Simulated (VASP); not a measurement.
A convergence study with VASP on Te (trig): one setting is varied, all else stays as given below, so the limit is that of these other settings. Each run relaxes cell and ions from the cell shown. The basis is that of the starting cell, so low cut-offs carry a Pulay error.

```yaml
crystal:
  lattice:
    - [2.23000, -3.86247, 0.00000]
    - [2.23000, 3.86247, 0.00000]
    - [0.00000, 0.00000, 5.93000]
  atoms:
    - { symbol: Te, position: [0.00000, 0.26300, 0.66667] }
    - { symbol: Te, position: [0.73700, 0.73700, 0.00000] }
    - { symbol: Te, position: [0.26300, 0.00000, 0.33333] }
```

Calculation: PBE GGA, VASP's PBE PAW potentials (set 64) (plane waves; VASP). The tightest run used: 700 eV cut-off, 5×5×3 Γ-centred mesh, Gaussian smearing of 0.050 eV, potentials Te.

```json
[
 {"setting": "ENCUT = 150", "relaxed volume (Å³/atom)": "34.481", "E (eV/atom)": "-3.1382", "plane waves": "449"},
 {"setting": "ENCUT = 200", "relaxed volume (Å³/atom)": "34.852", "E (eV/atom)": "-3.1397", "plane waves": "685"},
 {"setting": "ENCUT = 250", "relaxed volume (Å³/atom)": "35.038", "E (eV/atom)": "-3.1421", "plane waves": "930"},
 {"setting": "ENCUT = 300", "relaxed volume (Å³/atom)": "35.128", "E (eV/atom)": "-3.1426", "plane waves": "1229"},
 {"setting": "ENCUT = 350", "relaxed volume (Å³/atom)": "35.108", "E (eV/atom)": "-3.1425", "plane waves": "1523"}
]
```

Task: These are the cheaper rows. Estimate the results at ENCUT = 700, and how far the last row shown lies from them.

Result: 
| quantity | tightest run | last row shown is off by |
|---|---|---|
| relaxed volume (Å³/atom) | 35.138 | -0.030 |
| E (eV/atom) | -3.1427 | 0.0003 |

The compound is Te in the trig structure.
